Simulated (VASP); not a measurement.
Given:

```
FeTe2
1.0
    5.24405     0.00000     0.00000
    0.00000     6.24277     0.00000
    0.00000     0.00000     3.87446
Fe Te
2 4
Cartesian
  0.00000   0.00000   0.00000
  2.62202   3.12139   1.93723
  1.17640   2.26481   0.00000
  4.06765   3.97796   0.00000
  3.79842   0.85657   1.93723
  1.44563   5.38620   1.93723
```

Computed with PBEsol GGA, VASP's PBE PAW potentials (set 64) (plane waves; VASP 6.6.1). Settings: 300 eV cut-off, 3×3×4 Γ-centred mesh, Fermi-Dirac smearing of 0.10 eV, potentials Fe Te.

At this cut-off the stress carries a Pulay error, which pulls relaxed volumes low. Unless said otherwise, spin-orbit coupling is left out, though it shifts the bands of the heavy elements here.

What does the run give for the energy per atom (σ→0), pressure, largest force, band gap (on the k-mesh) with the smallest direct gap where there is one?

```yaml
band gap (on the k-mesh): none (metal, semimetal or under 0.01 eV)
energy per atom (σ→0): -5.577 eV/atom
pressure: -3.72 GPa
largest_force: 0.248 eV/Å
```

Total energies compare only between runs with the same potentials, cut-off and functional.

The structure comes from a computed database's FeTe2 entry (Pnnm); how it stands against other phases isn't given here. The cell was not relaxed at this level. The k-mesh is coarse (spacing up to 0.41 per Å, 2π included), so the numbers may not be converged in it. The run is not spin-polarised, so no magnetic state was tried.
